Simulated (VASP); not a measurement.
# A VASP 6.6.1 single-point calculation on LaP

INCAR

```
NSW = 0
LWAVE = .FALSE.
ENCUT = 520
LCHARG = .FALSE.
EDIFF = 1E-7
SIGMA = 0.1
ISMEAR = 2
NELM = 120
LREAL = .FALSE.
LASPH = .TRUE.
IBRION = -1
GGA = PE
NBANDS = 15
ISIF = 2
PREC = Accurate
```

KPOINTS

```
KPOINTS created by Atomic Simulation Environment
0
Monkhorst-Pack
8 8 8
0 0 0
```

POSCAR

```
La P
 1.0000000000000000
     0.0000000000000000    3.0678185434000000    3.0256864926999998
     3.0678185434000000    0.0000000000000000    3.0256864926999998
     3.0678185434000000    3.0678185434000000    0.0000000000000000
 La  P
   1   1
Cartesian
  0.0000000000000000  0.0000000000000000  0.0000000000000000
  3.0678185433999996  3.0678185433999996  3.0256864926999998
```

The recommended PBE PAW datasets give the neutral cell 16 valence electrons.

Command

```
mpirun -np 1 vasp_std
```

Q: Predict the outcome of this run.

A: It converged. Results: gap between bands v and c on the k mesh 0.27 eV; least direct gap on the k mesh 0.48 eV; pressure -1.9 GPa. Band v is the last that the valence electrons fill when counted band by band, and c is the next.

OSZICAR

```
N       E                     dE             d eps       ncg     rms          rms(c)
DAV:   1     0.129230602591E+03    0.12923E+03   -0.56823E+03  4344   0.135E+03
DAV:   2     0.105490783367E+00   -0.12913E+03   -0.11722E+03  5475   0.196E+02
DAV:   3    -0.131109093241E+02   -0.13216E+02   -0.12701E+02  6195   0.100E+02
DAV:   4    -0.137569647909E+02   -0.64606E+00   -0.64129E+00  7935   0.170E+01
DAV:   5    -0.137755952704E+02   -0.18630E-01   -0.18625E-01  5757   0.266E+00    0.407E+00
DAV:   6    -0.134230488811E+02    0.35255E+00   -0.15314E+00  7454   0.539E+00    0.280E+00
DAV:   7    -0.134283866228E+02   -0.53377E-02   -0.10660E-01  7009   0.211E+00    0.138E+00
DAV:   8    -0.134391153411E+02   -0.10729E-01   -0.33110E-02  6729   0.185E+00    0.273E-01
DAV:   9    -0.134393532516E+02   -0.23791E-03   -0.43847E-03  8166   0.805E-01    0.194E-01
DAV:  10    -0.134393458553E+02    0.73963E-05   -0.20603E-04  7172   0.142E-01    0.622E-02
DAV:  11    -0.134393861219E+02   -0.40267E-04   -0.22508E-04  7933   0.111E-01    0.247E-02
DAV:  12    -0.134393834081E+02    0.27138E-05   -0.14995E-05  7197   0.208E-02    0.624E-03
DAV:  13    -0.134393833146E+02    0.93516E-07   -0.28827E-06  8270   0.124E-02    0.177E-03
DAV:  14    -0.134393832958E+02    0.18765E-07   -0.14521E-07  3791   0.248E-03
   1 F= -.13439383E+02 E0= -.13439382E+02  d E =-.675476E-05
```

The shifted mesh misses Γ, so a band edge there is missed.

On sound settings PBE gives a gap of -0.11 eV on its mesh and a pressure of -1.9 GPa for the intended cell.

The VASP run behind this (2 atoms in its input) took 80 s on one MPI rank of Intel Xeon Platinum 8488C. The host was shared with other jobs.
